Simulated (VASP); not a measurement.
VASP runs on TiCl₃ (space group P6_3/mcm) share one base input (PBEsol GGA, plane waves, VASP's PBE PAW potentials (set 64)) and change the settings named in each case. All runs are without spin polarisation, so the d electron of Ti³⁺ can't form a moment, and magnetic states weren't tried.

**KPOINTS**
```
Automatic mesh
0
Gamma
4 4 4
0 0 0
```

POSCAR:
```
TiCl3
1
    6.2700000000     0.0000000000     0.0000000000
   -3.1350000000     5.4299790000     0.0000000000
    0.0000000000     0.0000000000     5.8200000000
Cl Ti
6 2
Direct
  0.3150000000   0.0000000000   0.2500000000
  0.3150000000   0.3150000000   0.7500000000
  0.0000000000   0.3150000000   0.2500000000
  0.6850000000   0.0000000000   0.7500000000
  0.6850000000   0.6850000000   0.2500000000
  0.0000000000   0.6850000000   0.7500000000
  0.0000000000   0.0000000000   0.0000000000
  0.0000000000   0.0000000000   0.5000000000
```

### INCAR
```
ISMEAR = -1   # Fermi-Dirac
ENCUT = 300
SYSTEM = TiCl3
LMAXMIX = 4   # l cut-off of mixed one-centre charges
LASPH = .TRUE.
PREC = Accurate
ALGO = Normal   # blocked Davidson
LREAL = .FALSE.   # projection in real space or not
SIGMA = 0.05   # width (eV)
GGA = PS   # PBEsol
EDIFF = 1E-6
LCHARG = .FALSE.
NELM = 100   # most electronic steps
ISIF = 2   # forces and stress, cell fixed
LWAVE = .FALSE.
```

POTCAR, in this order: Cl Ti_sv (PBE.64 set). Program: vasp_std.

```csv
change,E(σ→0) (eV/atom),pressure (GPa),−TS (eV)
base run,-5.1803,-4.53,-0.0808
"GGA removed, POTCAR Cl Ti_sv (LDA.64 set)",-5.4203,?,?
KPOINTS 3×3×2 Γ-centred mesh,-5.1512,-4.21,-0.1411
"LDAU = .TRUE., LDAUJ = 0 0, LDAUL = -1 2, LDAUTYPE = 2, LDAUU = 0 2.0",-4.8452,?,?
```

Q: Some entries are withheld; supply them.

A: 
- GGA removed, POTCAR Cl Ti_sv (LDA.64 set), pressure (GPa): -6.58
- GGA removed, POTCAR Cl Ti_sv (LDA.64 set), −TS (eV): -0.0800
- LDAU = .TRUE., LDAUJ = 0 0, LDAUL = -1 2, LDAUTYPE = 2, LDAUU = 0 2.0, pressure (GPa): -3.61
- LDAU = .TRUE., LDAUJ = 0 0, LDAUL = -1 2, LDAUTYPE = 2, LDAUU = 0 2.0, −TS (eV): -0.0386

Energies of different potentials or functionals have different zeros.  At 300 eV the pressure can carry a Pulay error. −TS moves more between the two k-meshes than on adding U, so its values hold for the 4×4×4 mesh only.

Left out are runs that ran out of time, are held back, or changed the cell or the kind of run, fixed moments of cells without a moment, rows past the twelfth, gaps on odd meshes, pressures of charged cells and columns that move by less than the noise.

The structure comes from a measured TiCl3 entry of the Crystallography Open Database, whose conditions weren't checked. The cell was not relaxed at this level.
